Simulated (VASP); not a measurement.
# CuAs in VASP: further runs, part 3 of 4

VASP 6.6.1. The steps go on from the part before.

**4. Single point, PBEsol (19.64 Å³/atom)**

This run uses another cell than the first one, of 19.64 Å³/atom.

Contents of INCAR:

```
SYSTEM = CuAs
PREC = Accurate ; ENCUT = 520
EDIFF = 1E-6 ; ISMEAR = 0
SIGMA = 0.05 ; LREAL = .False.
LASPH = .True. ; NELM = 80
ALGO = Normal ; ISIF = 2
LWAVE = .False. ; LCHARG = .False.
GGA = PS ; NBANDS = 15
```

Contents of KPOINTS:

```
Automatic mesh
0
Gamma
  12 12 12
  0 0 0
```

Contents of POSCAR:

```
CuAs
1.0
    0.0000000000      2.6980168266      2.6980168266
    2.6980168266      0.0000000000      2.6980168266
    2.6980168266      2.6980168266      0.0000000000
Cu As
1 1
Direct
    0.0000000000      0.0000000000      0.0000000000
    0.2500000000      0.2500000000      0.2500000000
```

Potentials or basis: VASP PAW PBE potentials, release 64 (Cu, As).

Run with:

```console
cat potpaw_PBE.64/Cu/POTCAR potpaw_PBE.64/As/POTCAR > POTCAR
mpirun -np 1 vasp_std > vasp.out
```

OUTCAR:

```text
SYSTEM = CuAs
   PREC = Accurate
   ENCUT = 520
   EDIFF = 1E-6
   ISMEAR = 0
   LREAL = .False.
   LASPH = .True.
   NELM = 80
   ISIF = 2
   GGA = PS

 ion  position               nearest neighbor table
   1  0.000  0.000  0.000-   2 2.34   2 2.34   2 2.34   2 2.34
   2  0.250  0.250  0.250-   1 2.34   1 2.34   1 2.34   1 2.34

  LATTYP: Found a face centered cubic cell.
 ALAT       =     5.3960336532

  Lattice vectors:

 A1 = (   0.0000000000,   2.6980168266,   2.6980168266)
 A2 = (   2.6980168266,   0.0000000000,   2.6980168266)
 A3 = (   2.6980168266,   2.6980168266,   0.0000000000)

Analysis of symmetry for initial positions (statically):
=====================================================================
 Subroutine PRICEL returns:
 Original cell was already a primitive cell.

 Routine SETGRP: Setting up the symmetry group for a
 face centered cubic supercell.

 Subroutine GETGRP returns: Found 24 space group operations
 (whereof 24 operations were pure point group operations)
 out of a pool of 48 trial point group operations.

The static configuration has the point symmetry T_d .

Analysis of symmetry for dynamics (positions and initial velocities):
=====================================================================
 Subroutine PRICEL returns:
 Original cell was already a primitive cell.

 Routine SETGRP: Setting up the symmetry group for a
 face centered cubic supercell.

 Subroutine GETGRP returns: Found 24 space group operations
 (whereof 24 operations were pure point group operations)
 out of a pool of 48 trial point group operations.

The dynamic configuration has the point symmetry T_d .

 Subroutine INISYM returns: Found 24 space group operations
 (whereof 24 operations are pure point group operations),
 and found     1 'primitive' translations

----------------------------------------------------------------------------------------

                                     Primitive cell

  volume of cell :      39.2793

  direct lattice vectors                    reciprocal lattice vectors
     0.000000000  2.698016827  2.698016827    -0.185321305  0.185321305  0.185321305
     2.698016827  0.000000000  2.698016827     0.185321305 -0.185321305  0.185321305
     2.698016827  2.698016827  0.000000000     0.185321305  0.185321305 -0.185321305

  length of vectors
     3.815571988  3.815571988  3.815571988     0.320985916  0.320985916  0.320985916

  position of ions in fractional coordinates (direct lattice)
     0.000000000  0.000000000  0.000000000
     0.250000000  0.250000000  0.250000000

  ion indices of the primitive-cell ions
   primitive index   ion index
                 1           1
                 2           2

----------------------------------------------------------------------------------------

 KPOINTS: Automatic mesh

Automatic generation of k-mesh.
 Grid dimensions read from file:
 generate k-points for:   12   12   12

 Generating k-lattice:

  Cartesian coordinates                     Fractional coordinates (reciprocal lattice)
    -0.015443442  0.015443442  0.015443442     0.083333333  0.000000000  0.000000000
     0.015443442 -0.015443442  0.015443442     0.000000000  0.083333333  0.000000000
     0.015443442  0.015443442 -0.015443442     0.000000000  0.000000000  0.083333333

  Length of vectors
     0.026748826  0.026748826  0.026748826

  Shift w.r.t. Gamma in fractional coordinates (k-lattice)
     0.000000000  0.000000000  0.000000000

 Subroutine IBZKPT returns following result:
 ===========================================

 Found     72 irreducible k-points:

 Following reciprocal coordinates:
            Coordinates               Weight
  0.000000  0.000000  0.000000      1.000000
  0.083333  0.000000  0.000000      8.000000
  0.166667  0.000000  0.000000      8.000000
  0.250000  0.000000  0.000000      8.000000
  0.333333  0.000000  0.000000      8.000000
  0.416667  0.000000  0.000000      8.000000
[... 16 lines left out ...]
  0.500000  0.166667  0.000000     24.000000
 -0.416667  0.166667  0.000000     24.000000
 [... further k-points ...]
   k-points           NKPTS =     72   k-points in BZ     NKDIM =     72   number of bands    NBANDS=     15
   number of dos      NEDOS =    301   number of ions     NIONS =      2
   total plane-waves  NPLWV =  21952
   dimension x,y,z NGX =    28 NGY =   28 NGZ =   28
   dimension x,y,z NGXF=    56 NGYF=   56 NGZF=   56
   ions per type =               1   1
   NGX,Y,Z   is equivalent  to a cutoff of  12.20, 12.20, 12.20 a.u.
   NGXF,Y,Z  is equivalent  to a cutoff of  24.40, 24.40, 24.40 a.u.
 SYSTEM =  CuAs
   PREC   = accura    normal or accurate (medium, high low for compatibility)
   ISTART =      0    job   : 0-new  1-cont  2-samecut
   ICHARG =      2    charge: 1-file 2-atom 10-const
   ISPIN  =      1    spin polarized calculation?
   LNONCOLLINEAR =      F non collinear calculations
   LSORBIT =      F    spin-orbit coupling
   LASPH  =      T    aspherical Exc in radial PAW
   ENCUT  =  520.0 eV  38.22 Ry    6.18 a.u.   7.09  7.09  7.09*2*pi/ulx,y,z
   NELM   =     80;   NELMIN=  2; NELMDL= -5     # of ELM steps
   EDIFF  = 0.1E-05   stopping-criterion for ELM
   LREAL  =      F    real-space projection
   EDIFFG = 0.1E-04   stopping-criterion for IOM
   NSW    =      0    number of steps for IOM
   IBRION =     -1    ionic relax: 0-MD 1-quasi-New 2-CG
   NFREE  =      0    steps in history (QN), initial steepest desc. (CG)
   ISIF   =      2    stress and relaxation
   ISYM   =      2    0-nonsym 1-usesym 2-fastsym
   POTIM  = 0.5000    time-step for ionic-motion
   TEBEG  =    0.0;   TEEND  =   0.0 temperature during run
   PSTRESS=    0.0 pullay stress
   NELECT =      16.0000    total number of electrons
   NUPDOWN=      -1.0000    fix difference up-down
   EMIN   =  10.00;   EMAX   =-10.00  energy-range for DOS
   EFERMI =   0.00;   METHOD = LEGACY
   ISMEAR =     0;   SIGMA  =   0.05  broadening in eV -4-tet -1-fermi 0-gaus
   EFERMI_NEDOS =   21; number of points for ismear=-14 and -15
   IALGO  =     38    algorithm
   IMIX   =      4    mixing-type and parameters
     AMIX     =   0.40;   BMIX     =  1.00
     AMIX_MAG =   1.60;   BMIX_MAG =  1.00
  volume/ion in A,a.u.               =      19.64       132.53
  Fermi-wavevector in a.u.,A,eV,Ry     =   1.213557  2.293290 20.037579  1.472721
  Thomas-Fermi vector in A             =   2.349005
   LORBIT       =      0    0 simple, 1 ext, 2 COOP (PROOUT), +10 PAW based schemes
   GGA     = PS    functional components
   LHFCALC =     F    Hartree Fock is set to
   AEXX    =    0.0000 exact exchange contribution
   IVDW    =     0    specifies the selected vdW correction
   LEPSILON=     F    determine dielectric tensor
   LRPA    =     F    only Hartree local field effects (RPA)
 non-spin polarized calculation
 Gauss-broadening in eV      SIGMA  =   0.05
  energy-cutoff  :      520.00
  volume of cell :       39.28
 maximum number of plane-waves:      1067
   NGX = 15   NGY = 15   NGZ = 15

 number of electron      15.9999989 magnetization

 Free energy of the ion-electron system (eV)
  ---------------------------------------------------
  ext. energy  EPLUGINS =         0.00000000
  ---------------------------------------------------
  free energy    TOTEN  =        -8.72814915 eV

  energy without entropy =       -8.72697773  energy(sigma->0) =       -8.72756344

 E-fermi :   3.7751     XC(G=0): -10.1948

 val. band max:        3.7385281774   @ k =   0.5000   0.2500   0.0000
 cond. band min:       3.8042927326   @ k =   0.3333   0.2500   0.0000
 fundamental gap:      0.0657645552
 Fermi energy:         3.7751412262

 k-point     1 :       0.0000    0.0000    0.0000
  band No.  band energies     occupation
      1      -8.3581      2.00000
      2      -0.2446      2.00000
      3      -0.2446      2.00000
      4      -0.2446      2.00000
      5       0.6647      2.00000
      6       0.6647      2.00000
      7       6.3208      0.00000
      8       6.3208      0.00000
      9       6.3208      0.00000
     10       8.0360      0.00000
     11      10.6418      0.00000
     12      10.6418      0.00000
     13      10.6418      0.00000
     14      15.1933      0.00000
     15      16.6590      0.00000
[... 397 lines left out ...]
 k-point    24 :      -0.4167    0.1667    0.0000
  band No.  band energies     occupation
      1      -6.7913      2.00000
      2      -0.9512      2.00000
      3      -0.1716      2.00000
      4      -0.0006      2.00000
      5       0.6744      2.00000
      6       0.6823      2.00000
      7       0.9688      2.00000
      8       3.3288      2.00000
      9       4.4757      0.00000
     10       9.3306      0.00000
     11      10.9752      0.00000
     12      12.2053      0.00000
     13      14.5579      0.00000
     14      16.3470      0.00000
     15      17.0069      0.00000

 [... further k-points ...]
[... 5 lines left out ...]
  --------------------------------------------------------------------------------------
  -------------------------------------------------------------------------------------
  Total       -0.3741486     -0.3741486     -0.3741486      0.0000000      0.0000000     -0.0000000
  in kB      -15.2612720    -15.2612720    -15.2612720      0.0000000      0.0000000     -0.0000000
  external PRESSURE =     -15.2612720 kB  Pullay stress =       0.0000000 kB

 VOLUME and BASIS-vectors are now :
 -----------------------------------------------------------------------------
  energy-cutoff  :      520.00
  volume of cell :       39.28
      direct lattice vectors                 reciprocal lattice vectors
     0.000000000  2.698016827  2.698016827    -0.185321305  0.185321305  0.185321305
     2.698016827  0.000000000  2.698016827     0.185321305 -0.185321305  0.185321305
     2.698016827  2.698016827  0.000000000     0.185321305  0.185321305 -0.185321305

 POSITION                                       TOTAL-FORCE (eV/Angst)
 -----------------------------------------------------------------------------------
      0.00000      0.00000      0.00000        -0.000000     -0.000000     -0.000000
      1.34901      1.34901      1.34901         0.000000      0.000000      0.000000
 -----------------------------------------------------------------------------------
    total drift:                                0.000000      0.000000      0.000000

  FREE ENERGIE OF THE ION-ELECTRON SYSTEM (eV)
  ---------------------------------------------------
  free  energy   TOTEN  =        -8.7281491509 eV

  energy  without entropy=       -8.7269777306  energy(sigma->0) =       -8.72756344
```

Run time: 38 s. Hardware: 1 thread of Intel Xeon Platinum 8259CL at 2.50GHz (Skylake/Cascade Lake), shared host; peak memory 0.18 GiB.

What came out:

```
Free energy            : -8.7281 eV
Pressure               : -1.5 GPa
Band gap on the k mesh : zero (bands 8 and 9 overlap by 3.81 eV)
```

Levels at points of the mesh, in eV from the Fermi level:
```csv
k point,band 4,band 5,band 6,band 7,band 8,band 9,band 10,band 11,band 12,band 13
"(0.00, 0.00, 0.00)",-4.02,-3.11,-3.11,2.55,2.55,2.55,4.26,6.87,6.87,6.87
"(0.50, 0.00, 0.00)",-3.85,-3.07,-3.07,-2.90,1.11,1.11,4.62,7.44,7.44,9.67
"(0.50, 0.50, 0.00)",-3.46,-3.05,-2.99,-2.59,-0.99,-0.99,3.80,4.65,14.07,14.18
```

Caveat: the PAW data sets were made with another functional, which shifts forces and pressure a little.

**5. Single point, PBEsol (20.02 Å³/atom)**

This run uses another cell than the first one, of 20.02 Å³/atom.

Contents of INCAR:

```
SYSTEM = CuAs
PREC     = Accurate       ! precision mode
ENCUT    = 520            ! plane-wave cutoff, eV
EDIFF    = 1E-6           ! SCF threshold, eV
ISMEAR   = 0              ! smearing method
SIGMA    = 0.05           ! smearing width, eV
LREAL    = .FALSE.        ! projectors in reciprocal space
LASPH    = .TRUE.         ! aspherical terms in the spheres
NELM     = 80             ! most SCF steps
ALGO     = Normal         ! electronic algorithm
ISIF     = 2              ! what is computed and relaxed
LWAVE    = .FALSE.        ! write WAVECAR
LCHARG   = .FALSE.        ! write CHGCAR
GGA      = PS             ! functional
NBANDS   = 15             ! bands
```

Contents of KPOINTS:

```
Automatic mesh
0
G
  12 12 12
  0 0 0
```

Contents of POSCAR:

```
CuAs
1.0
    0.0000000000      2.7155369073      2.7155369073
    2.7155369073      0.0000000000      2.7155369073
    2.7155369073      2.7155369073      0.0000000000
Cu As
1 1
Direct
    0.0000000000      0.0000000000      0.0000000000
    0.2500000000      0.2500000000      0.2500000000
```

Potentials or basis: VASP PAW PBE potentials, release 64 (Cu, As).

Run with:

```console
cat potpaw_PBE.64/Cu/POTCAR potpaw_PBE.64/As/POTCAR > POTCAR
mpirun -np 1 vasp_std > vasp.out
```

OUTCAR:

```text
SYSTEM = CuAs
   PREC = Accurate
   ENCUT = 520
   EDIFF = 1E-6
   ISMEAR = 0
   LREAL = .FALSE.
   LASPH = .TRUE.
   NELM = 80
   ISIF = 2
   GGA = PS

 ion  position               nearest neighbor table
   1  0.000  0.000  0.000-   2 2.35   2 2.35   2 2.35   2 2.35
   2  0.250  0.250  0.250-   1 2.35   1 2.35   1 2.35   1 2.35

  LATTYP: Found a face centered cubic cell.
 ALAT       =     5.4310738146

  Lattice vectors:

 A1 = (   0.0000000000,   2.7155369073,   2.7155369073)
 A2 = (   2.7155369073,   0.0000000000,   2.7155369073)
 A3 = (   2.7155369073,   2.7155369073,   0.0000000000)

Analysis of symmetry for initial positions (statically):
=====================================================================
 Subroutine PRICEL returns:
 Original cell was already a primitive cell.

 Routine SETGRP: Setting up the symmetry group for a
 face centered cubic supercell.

 Subroutine GETGRP returns: Found 24 space group operations
 (whereof 24 operations were pure point group operations)
 out of a pool of 48 trial point group operations.

The static configuration has the point symmetry T_d .

Analysis of symmetry for dynamics (positions and initial velocities):
[... 169 lines left out ...]
      1      -8.4253      2.00000
      2      -0.3409      2.00000
      3      -0.3409      2.00000
      4      -0.3409      2.00000
      5       0.5497      2.00000
      6       0.5497      2.00000
      7       6.0739      0.00000
      8       6.0739      0.00000
      9       6.0739      0.00000
     10       7.7160      0.00000
     11      10.4260      0.00000
     12      10.4260      0.00000
     13      10.4260      0.00000
     14      14.8942      0.00000
[... 401 lines left out ...]
      2      -1.0357      2.00000
      3      -0.2687      2.00000
      4      -0.1028      2.00000
      5       0.5574      2.00000
      6       0.5666      2.00000
      7       0.8426      2.00000
      8       3.1548      2.00000
      9       4.2817      0.00000
     10       9.0932      0.00000
     11      10.7174      0.00000
     12      11.9662      0.00000
     13      14.2444      0.00000
     14      16.0533      0.00000
     15      16.7170      0.00000

 [... further k-points ...]
[... 5 lines left out ...]
  --------------------------------------------------------------------------------------
  -------------------------------------------------------------------------------------
  Total       -0.7346049     -0.7346049     -0.7346049      0.0000000      0.0000000     -0.0000000
  in kB      -29.3878152    -29.3878152    -29.3878152      0.0000000      0.0000000     -0.0000000
  external PRESSURE =     -29.3878152 kB  Pullay stress =       0.0000000 kB

 VOLUME and BASIS-vectors are now :
 -----------------------------------------------------------------------------
  energy-cutoff  :      520.00
  volume of cell :       40.05
      direct lattice vectors                 reciprocal lattice vectors
     0.000000000  2.715536907  2.715536907    -0.184125651  0.184125651  0.184125651
     2.715536907  0.000000000  2.715536907     0.184125651 -0.184125651  0.184125651
     2.715536907  2.715536907  0.000000000     0.184125651  0.184125651 -0.184125651

 POSITION                                       TOTAL-FORCE (eV/Angst)
 -----------------------------------------------------------------------------------
      0.00000      0.00000      0.00000        -0.000000     -0.000000     -0.000000
      1.35777      1.35777      1.35777         0.000000      0.000000      0.000000
 -----------------------------------------------------------------------------------
    total drift:                               -0.000001     -0.000001     -0.000001

  FREE ENERGIE OF THE ION-ELECTRON SYSTEM (eV)
  ---------------------------------------------------
  free  energy   TOTEN  =        -8.7183480540 eV

  energy  without entropy=       -8.7169373422  energy(sigma->0) =       -8.71764270
```

Run time: 50 s. Hardware: 1 thread of Intel Xeon Platinum 8259CL at 2.50GHz (Skylake/Cascade Lake), shared host; peak memory 0.19 GiB.

Results:

```yaml
Free_energy: -8.7183 eV
Pressure: -2.9 GPa
Band_gap_on_the_k_mesh: zero (bands 8 and 9 overlap by 3.71 eV)
```

Caveat: the PAW data sets were made with another functional, which shifts forces and pressure a little.

(Part 3 of 4 ends here.)
